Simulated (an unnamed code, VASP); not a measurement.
# SiTe2 in two plane-wave programs, part 2 of 2

Aim: how closely do two programs agree when they are given the same cell, functional and k mesh? The cell is taken from a series of runs on this material, whose earlier steps may have relaxed, scaled, displaced or heated it; both programs get it as it stands.

VASP 6.6.1 and the unnamed code.

So far: Starting point; the unnamed code: zone-centre phonons, PBEsol.

### 3. VASP: zone-centre phonons, PBEsol

Level of this step: PBEsol; plane waves and PAW (Si, Te) (VASP).

The same cell, functional, mesh and smearing now go to VASP, with its own data sets.

Lines of VASP's logs that name or quote its potential files are left out.

INCAR reads:

```
SYSTEM = SiTe2
PREC = Accurate
ENCUT = 500
EDIFF = 1E-08
NELM = 120
ISMEAR = 1
SIGMA = 0.2
LREAL = .FALSE.
ALGO = Normal
GGA = PS
NBANDS = 14
LORBIT = 11
LWAVE = .FALSE.
LCHARG = .FALSE.
ISIF = 2
IBRION = 8
LASPH = .TRUE.
GGA_COMPAT = .FALSE.
NELMDL = -8
KPAR = 2
```

POSCAR reads:

```
SiTe2
1.0
    3.5095094193      0.0000000000      0.0000000000
   -1.7547547097      3.0393243119      0.0000000000
    0.0000000000      0.0000000000     31.0000000000
Si Te
1 2
Direct
    0.3333333333      0.6666666667      0.3225806452
    0.6666666666      0.3333333334      0.3837362974
    0.6666666666      0.3333333334      0.2614249930
```

KPOINTS reads:

```
Automatic mesh
0
Gamma
18 18 1
0 0 0
```

PAW data sets: Si and Te (PBE family, release 64).

The run is started by

```sh
$ mpirun -np 2 vasp_std
```

Numbers of over 12 decimals in the logs are rounded to 6 here.

Log:

```text
[banner, memory and clock lines left out]
running    2 mpi-ranks, on    1 nodes
 distrk:  each k-point on    1 cores,    2 groups
 distr:  one band on    1 cores,    1 groups

 POSCAR found type information on POSCAR SiTe
 POSCAR found :  2 types and       3 ions
|                                                                             |
|               ----> ADVICE to this user running VASP <----                  |
|                                                                             |
|     You enforced a specific xc type in the INCAR file but a different       |
|     [... a line on the potential file left out ...]
|     I HOPE YOU KNOW WHAT YOU ARE DOING!                                     |
|                                                                             |

 LDA part: xc-table for (Slater+PW92), standard interpolation
 POSCAR, INCAR and KPOINTS ok, starting setup
 FFT: planning ... GRIDC
 FFT: planning ... GRID_SOFT
 FFT: planning ... GRID
 WAVECAR not read
 entering main loop
       N       E                     dE             d eps       ncg     rms          rms(c)
DAV:   1     0.102840352592E+03    0.10284E+03   -0.43453E+03  1036   0.740E+02
DAV:   2    -0.237135522129E+01   -0.10521E+03   -0.95862E+02  1712   0.125E+02
DAV:   3    -0.118485881136E+02   -0.94772E+01   -0.93157E+01  1384   0.468E+01
DAV:   4    -0.121081209278E+02   -0.25953E+00   -0.25807E+00  1410   0.962E+00
DAV:   5    -0.121181807019E+02   -0.10060E-01   -0.10058E-01  1638   0.196E+00
DAV:   6    -0.121183453801E+02   -0.16468E-03   -0.16467E-03  1508   0.190E-01
DAV:   7    -0.121183502844E+02   -0.49043E-05   -0.49041E-05  1664   0.340E-02
DAV:   8    -0.121183503874E+02   -0.10294E-06   -0.10294E-06  1542   0.364E-03    0.967E+00
DAV:   9    -0.120142984791E+02    0.10405E+00   -0.12078E-01  1294   0.258E+00    0.534E+00
DAV:  10    -0.119958634871E+02    0.18435E-01   -0.51981E-02  1402   0.125E+00    0.693E-01
DAV:  11    -0.119953291271E+02    0.53436E-03   -0.40059E-03  1384   0.394E-01    0.306E-01
DAV:  12    -0.119949361712E+02    0.39296E-03   -0.57360E-04  1484   0.139E-01    0.112E-01
DAV:  13    -0.119947609805E+02    0.17519E-03   -0.16354E-04  1386   0.681E-02    0.248E-02
DAV:  14    -0.119947679095E+02   -0.69291E-05   -0.44581E-05  1366   0.318E-02    0.219E-02
[...]
DAV:  21    -0.119951638317E+02   -0.69067E-05   -0.16155E-07  1262   0.122E-03    0.362E-04
DAV:  22    -0.119951652821E+02   -0.14504E-05   -0.14235E-08  1324   0.423E-04    0.281E-04
DAV:  23    -0.119951676732E+02   -0.23911E-05   -0.45608E-08  1214   0.548E-04    0.901E-05
DAV:  24    -0.119951681378E+02   -0.46465E-06   -0.12008E-09  1026   0.140E-04    0.468E-05
DAV:  25    -0.119951686784E+02   -0.54061E-06   -0.50810E-09  1008   0.193E-04    0.968E-05
DAV:  26    -0.119951687270E+02   -0.48579E-07    0.49985E-10  1044   0.468E-05    0.173E-05
DAV:  27    -0.119951687618E+02   -0.34809E-07    0.51337E-10   792   0.369E-05    0.231E-05
DAV:  28    -0.119951687658E+02   -0.39852E-08    0.64700E-10   938   0.136E-05
   1 F= -.11995169E+02 E0= -.11996177E+02  d E =0.302379E-02
 Linear response reoptimize wavefunctions to high precision
DAV:   1    -0.119951687677E+02   -0.18883E-08    0.65497E-10   798   0.837E-06
DAV:   2    -0.119951687677E+02   -0.24556E-10    0.66631E-10   962   0.345E-06
 Linear response DOF=           4
 Linear response progress:
  Degree of freedom:   1/  4
       N       E                     dE             d eps       ncg     rms          rms(c)
RMM:   1    -0.156773885641E-01   -0.15677E-01    0.46306E-03 10518   0.713E-01
RMM:   2    -0.142689735195E-01    0.14084E-02   -0.89272E-04  7310   0.166E-01    0.644E-02
RMM:   3    -0.142460068065E-01    0.22967E-04   -0.36780E-05  7352   0.380E-02    0.363E-02
RMM:   4    -0.142441860420E-01    0.18208E-05   -0.11781E-05  7555   0.204E-02    0.396E-03
RMM:   5    -0.142411613070E-01    0.30247E-05   -0.59021E-07  7961   0.520E-03    0.141E-03
RMM:   6    -0.142381686347E-01    0.29927E-05   -0.55341E-08  7996   0.131E-03    0.403E-04
RMM:   7    -0.142382350335E-01   -0.66399E-07   -0.94923E-09  8078   0.411E-04    0.114E-04
RMM:   8    -0.142387004419E-01   -0.46541E-06   -0.14535E-08  8207   0.179E-04    0.255E-05
RMM:   9    -0.142385923093E-01    0.10813E-06   -0.80893E-11  8261   0.553E-05    0.107E-05
RMM:  10    -0.142385691051E-01    0.23204E-07   -0.14669E-09  8515   0.172E-05    0.265E-06
RMM:  11    -0.142385737437E-01   -0.46386E-08   -0.24461E-09  7949   0.882E-06    0.947E-07
 first order change of Fermi-energy   0.71911E-05
 force on displaced ion       1 direction 1 :  -2.892  -0.000   0.000
 Linear response progress:
  Degree of freedom:   2/  4
       N       E                     dE             d eps       ncg     rms          rms(c)
RMM:   1    -0.353800275268E-01   -0.35380E-01    0.58770E-02  2592   0.964E-01
RMM:   2    -0.331261136363E-01    0.22539E-02   -0.22886E-03  1685   0.290E-01    0.166E-01
RMM:   3    -0.331695233704E-01   -0.43410E-04   -0.17486E-04  1717   0.767E-02    0.770E-02
RMM:   4    -0.332062096943E-01   -0.36686E-04   -0.26691E-05  1817   0.270E-02    0.216E-02
RMM:   5    -0.332068320062E-01   -0.62231E-06   -0.11923E-05  1755   0.122E-02    0.109E-02
RMM:   6    -0.332127946358E-01   -0.59626E-05   -0.60046E-07  1806   0.529E-03    0.423E-03
RMM:   7    -0.332091040027E-01    0.36906E-05   -0.16895E-07  1851   0.206E-03    0.531E-04
RMM:   8    -0.332104519160E-01   -0.13479E-05   -0.69260E-08  1885   0.853E-04    0.298E-04
RMM:   9    -0.332108477297E-01   -0.39581E-06   -0.55350E-08  1903   0.488E-04    0.160E-04
RMM:  10    -0.332104270154E-01    0.42071E-06   -0.35047E-08  1831   0.337E-04    0.788E-05
RMM:  11    -0.332104088779E-01    0.18138E-07   -0.11110E-08  1865   0.387E-04    0.565E-05
RMM:  12    -0.332104067287E-01    0.21492E-08   -0.14238E-08  1989   0.278E-04    0.347E-05
 first order change of Fermi-energy  -0.52154E-04
 force on displaced ion       1 direction 3 :  -0.000  -0.000  -3.628
 Linear response progress:
  Degree of freedom:   3/  4
       N       E                     dE             d eps       ncg     rms          rms(c)
RMM:   1    -0.369701444049E-01   -0.36970E-01    0.22665E-02 10844   0.962E-01
RMM:   2    -0.363612839417E-01    0.60886E-03   -0.15697E-03  7508   0.249E-01    0.438E-02
RMM:   3    -0.363591331566E-01    0.21508E-05   -0.84895E-05  7519   0.559E-02    0.335E-02
RMM:   4    -0.363479707052E-01    0.11162E-04   -0.75938E-06  8026   0.171E-02    0.201E-02
RMM:   5    -0.363399536912E-01    0.80170E-05   -0.24048E-06  7628   0.964E-03    0.208E-03
RMM:   6    -0.363363017474E-01    0.36519E-05   -0.12097E-07  8256   0.257E-03    0.951E-04
RMM:   7    -0.363337361845E-01    0.25656E-05   -0.43864E-09  8083   0.653E-04    0.233E-04
RMM:   8    -0.363335837836E-01    0.15240E-06   -0.58015E-08  8566   0.201E-04    0.138E-04
RMM:   9    -0.363336536681E-01   -0.69885E-07   -0.11095E-08  8166   0.753E-05    0.808E-05
RMM:  10    -0.363337801408E-01   -0.12647E-06   -0.90589E-09  8467   0.356E-05    0.145E-05
RMM:  11    -0.363337736404E-01    0.65004E-08   -0.31305E-09  8477   0.136E-05    0.561E-06
 first order change of Fermi-energy   0.19602E-04
 force on displaced ion       2 direction 1 :  -1.647  -0.001  -0.000
 Linear response progress:
  Degree of freedom:   4/  4
       N       E                     dE             d eps       ncg     rms          rms(c)
RMM:   1    -0.866570611366E-01   -0.86657E-01    0.58232E-02  2401   0.110E+00
RMM:   2    -0.854888226940E-01    0.11682E-02   -0.28805E-03  1686   0.319E-01    0.926E-02
RMM:   3    -0.854505937632E-01    0.38229E-04   -0.22155E-04  1736   0.851E-02    0.681E-02
RMM:   4    -0.854217263015E-01    0.28867E-04   -0.51213E-05  1817   0.336E-02    0.348E-02
RMM:   5    -0.853934175869E-01    0.28309E-04   -0.19800E-05  1832   0.195E-02    0.122E-02
RMM:   6    -0.853902121542E-01    0.32054E-05   -0.30694E-06  1771   0.728E-03    0.887E-03
RMM:   7    -0.853935242622E-01   -0.33121E-05   -0.37962E-07  1839   0.322E-03    0.121E-03
RMM:   8    -0.853943706492E-01   -0.84639E-06   -0.38717E-08  1817   0.976E-04    0.697E-04
RMM:   9    -0.853962351553E-01   -0.18645E-05   -0.60683E-08  1890   0.767E-04    0.443E-04
RMM:  10    -0.853969218283E-01   -0.68667E-06   -0.12851E-08  1943   0.320E-04    0.211E-04
RMM:  11    -0.853994888758E-01   -0.25670E-05   -0.94178E-08  1875   0.770E-04    0.219E-04
RMM:  12    -0.853996275461E-01   -0.13867E-06   -0.14871E-08  1958   0.163E-04    0.145E-04
RMM:  13    -0.854000707233E-01   -0.44318E-06   -0.24402E-08  1922   0.259E-04    0.311E-05
RMM:  14    -0.854002176931E-01   -0.14697E-06   -0.25487E-08  2020   0.162E-04    0.421E-05
RMM:  15    -0.854001960758E-01    0.21617E-07   -0.20369E-08  1990   0.127E-04    0.288E-05
RMM:  16    -0.854002173721E-01   -0.21296E-07   -0.40024E-08  2010   0.372E-05    0.133E-05
RMM:  17    -0.854002598562E-01   -0.42484E-07   -0.49220E-09  1980   0.392E-05    0.485E-06
RMM:  18    -0.854002712736E-01   -0.11417E-07   -0.15462E-08  1899   0.163E-05    0.436E-06
RMM:  19    -0.854002790501E-01   -0.77766E-08   -0.31741E-09  1834   0.116E-05    0.328E-06
 first order change of Fermi-energy   0.75208E+00
 force on displaced ion       2 direction 3 :   0.000   0.000  -5.046
 Linear response finished
```

From OUTCAR (step 3):

```text
ion  position               nearest neighbor table
   1  0.333  0.667  0.323-   2 2.77   3 2.77   2 2.77   3 2.77   2 2.77   3 2.77
   2  0.667  0.333  0.384-   1 2.77   1 2.77   1 2.77
   3  0.667  0.333  0.261-   1 2.77   1 2.77   1 2.77

  LATTYP: Found a hexagonal cell.
 ALAT       =     3.5095094193
 C/A-ratio  =     8.8331434102

 Subroutine GETGRP returns: Found 12 space group operations
 (whereof  6 operations were pure point group operations)

The static configuration has the point symmetry C_3v.
 The point group associated with its full space group is D_3h.

 Found     37 irreducible k-points:

   k-points           NKPTS =     37   k-points in BZ     NKDIM =     37   number of bands    NBANDS=     14

   dimension x,y,z NGX =    28 NGY =   28 NGZ =  240
   dimension x,y,z NGXF=    56 NGYF=   56 NGZF=  480

   ENCUT  =  500.0 eV  36.75 Ry    6.06 a.u.   6.40  6.40 56.52*2*pi/ulx,y,z

   NELECT =      16.0000    total number of electrons

 k-points in reciprocal lattice and weights: Automatic mesh
   0.00000000  0.00000000  0.00000000       0.003
   0.05555556 -0.00000000  0.00000000       0.019
   0.11111111 -0.00000000  0.00000000       0.019
   0.16666667 -0.00000000  0.00000000       0.019
   0.22222222 -0.00000000  0.00000000       0.019
   0.27777778  0.00000000  0.00000000       0.019
   0.33333333  0.00000000  0.00000000       0.019
   0.38888889  0.00000000  0.00000000       0.019
   0.44444444 -0.00000000  0.00000000       0.019
[...]
0.33333333  0.27777778  0.00000000       0.037
   0.33333333  0.33333333  0.00000000       0.006

 average (electrostatic) potential at core
       1 -91.5958       2 -96.2884       3 -96.2884

  Total        0.0446971      0.0446971      0.0904355     -0.0000000      0.0000000      0.0000000
  in kB        0.2165734      0.2165734      0.4381921     -0.0000000      0.0000000      0.0000000
  external PRESSURE =       0.2904463 kB  Pullay stress =       0.0000000 kB

  energy-cutoff  :      500.00
  volume of cell :      330.66
      direct lattice vectors                 reciprocal lattice vectors
     3.509509419  0.000000000  0.000000000     0.284940110  0.164510249  0.000000000
    -1.754754710  3.039324312  0.000000000     0.000000000  0.329020498  0.000000000
     0.000000000  0.000000000 31.000000000     0.000000000  0.000000000  0.032258065

 POSITION                                       TOTAL-FORCE (eV/Angst)
 -----------------------------------------------------------------------------------
     -0.00000      2.02622     10.00000        -0.000000     -0.000000     -0.000000
      1.75475      1.01311     11.89583         0.000000      0.000000      0.024881
      1.75475      1.01311      8.10417         0.000000      0.000000     -0.024881
 -----------------------------------------------------------------------------------
    total drift:                                0.000000     -0.000000      0.000000

 Eigenvectors and eigenvalues of the dynamical matrix
 ----------------------------------------------------

   1 f  =    5.920464 THz    37.199371 2PiTHz  197.485415 cm-1    24.485060 meV
             X         Y         Z           dx          dy          dz
     -0.000000  2.026216 10.000000     0.000000    0.000000   -0.949117
      1.754755  1.013108 11.895825     0.000000   -0.000000    0.222684
      1.754755  1.013108  8.104175    -0.000000   -0.000000    0.222684

   2 f  =    5.285235 THz    33.208113 2PiTHz  176.296476 cm-1    21.857967 meV
             X         Y         Z           dx          dy          dz
     -0.000000  2.026216 10.000000     0.840637   -0.440761    0.000000
      1.754755  1.013108 11.895825    -0.197103    0.103345   -0.000000
      1.754755  1.013108  8.104175    -0.197103    0.103345    0.000000

   3 f  =    5.285235 THz    33.208113 2PiTHz  176.296476 cm-1    21.857967 meV
             X         Y         Z           dx          dy          dz
     -0.000000  2.026216 10.000000    -0.440761   -0.840637    0.000000
      1.754755  1.013108 11.895825     0.103345    0.197103    0.000000
      1.754755  1.013108  8.104175     0.103345    0.197103   -0.000000

   4 f  =    3.981519 THz    25.016624 2PiTHz  132.809191 cm-1    16.466234 meV
             X         Y         Z           dx          dy          dz
     -0.000000  2.026216 10.000000     0.000000    0.000000    0.000000
      1.754755  1.013108 11.895825     0.000000   -0.000000    0.707107
      1.754755  1.013108  8.104175    -0.000000    0.000000   -0.707107

   5 f  =    1.881671 THz    11.822887 2PiTHz   62.765787 cm-1     7.781962 meV
             X         Y         Z           dx          dy          dz
     -0.000000  2.026216 10.000000     0.000000    0.000000    0.000000
      1.754755  1.013108 11.895825     0.626248   -0.328349    0.000000
      1.754755  1.013108  8.104175    -0.626248    0.328349    0.000000

   6 f  =    1.881671 THz    11.822887 2PiTHz   62.765787 cm-1     7.781962 meV
             X         Y         Z           dx          dy          dz
     -0.000000  2.026216 10.000000    -0.000000    0.000000    0.000000
      1.754755  1.013108 11.895825    -0.328349   -0.626248    0.000000
      1.754755  1.013108  8.104175     0.328349    0.626248    0.000000

   7 f/i=    0.000355 THz     0.002232 2PiTHz    0.011849 cm-1     0.001469 meV
             X         Y         Z           dx          dy          dz
     -0.000000  2.026216 10.000000    -0.000000    0.000000    0.314923
      1.754755  1.013108 11.895825    -0.000000    0.000000    0.671127
      1.754755  1.013108  8.104175    -0.000000    0.000000    0.671127

   8 f/i=    0.000717 THz     0.004502 2PiTHz    0.023902 cm-1     0.002963 meV
             X         Y         Z           dx          dy          dz
     -0.000000  2.026216 10.000000     0.215828   -0.229080    0.000000
      1.754755  1.013108 11.895825     0.460249   -0.488509    0.000000
      1.754755  1.013108  8.104175     0.460249   -0.488509    0.000000

   9 f/i=    0.000717 THz     0.004502 2PiTHz    0.023902 cm-1     0.002963 meV
             X         Y         Z           dx          dy          dz
     -0.000000  2.026216 10.000000    -0.229080   -0.215828    0.000000
      1.754755  1.013108 11.895825    -0.488509   -0.460249    0.000000
      1.754755  1.013108  8.104175    -0.488509   -0.460249    0.000000

 ELASTIC MODULI CONTR FROM IONIC RELAXATION (kBar)
 Direction    XX          YY          ZZ          XY          YZ          ZX
 --------------------------------------------------------------------------------
 XX         -29.1500      2.6588    -61.6681      0.0000      0.0000      0.0000
 YY           2.6588    -29.1500    -61.6681      0.0000      0.0000     -0.0000
 ZZ         -61.6681    -61.6681   -287.1105      0.0000      0.0000     -0.0000
 XY           0.0000      0.0000      0.0000    -15.9044     -0.0000     -0.0000
 YZ           0.0000      0.0000      0.0000     -0.0000    -12.5765      0.0000
 ZX           0.0000     -0.0000     -0.0000     -0.0000      0.0000    -97.3895
 --------------------------------------------------------------------------------
```

### 4. Comparison

Known differences besides the potentials themselves: the unnamed code cuts the interaction across the vacuum, VASP repeats the sheet without a dipole correction; the data sets hold 36 valence electrons in the unnamed code (on its default PAW (the set named soft_2) files) and 16 in VASP; the cutoff is 420 eV in the unnamed code and 500 eV in VASP; the unnamed code makes its cores anew for this functional, VASP keeps those of its PBE data sets. Total energies have different zeros and are not compared.

Compared:

```tsv
quantity	unnamed code	VASP	difference
optical mode 1 to 2 (cm⁻¹)	62.0	62.8	-1.27 %
optical mode 3 (cm⁻¹)	131.9	132.8	-0.71 %
optical mode 4 to 5 (cm⁻¹)	174.4	176.3	-1.08 %
optical mode 6 (cm⁻¹)	193.6	197.5	-1.97 %
```

Modes are paired by rising frequency, not by their patterns, so a pair may set unlike modes beside each other; they are those without the splitting of longitudinal modes. Where the cell holds vacuum, a pressure given here is an average over it and none of the material.

### 5. Outcome

```
r.m.s. difference of the optical zone-centre modes, each program's sorted by frequency (zone-centre phonons, PBEsol) : 2.0 cm⁻¹
difference in optical mode 6 (zone-centre phonons, PBEsol)                                                           : -2.0 %
```

**Reading.** The r.m.s. difference of the optical zone-centre modes, each program's sorted by frequency is 2.0 cm⁻¹ (zone-centre phonons, PBEsol). The data sets hold unlike numbers of valence electrons (36 in the unnamed code and 16 in VASP), so part of the differences may come from the potentials. Among the rows given in per cent, the largest difference of the zone-centre phonons, PBEsol pair is in optical mode 6, -2.0 %. How closely two codes agree says nothing of how well the functional describes the real material.

[Lines on the potential files, build, host, timing and source positions are cut from VASP's logs without a mark.]

[Logs are printed without paths, hosts, clocks, repeated set-up lines and the standing remarks that a program may print on its own settings, such as how far it seeks lower states.]

[Hosts, paths, dates, database ids (printed as entryN), source tags and the programs' standing remarks are cut or masked in the printed files.]

[VASP runs that did not converge can be left out without a line of their own.]
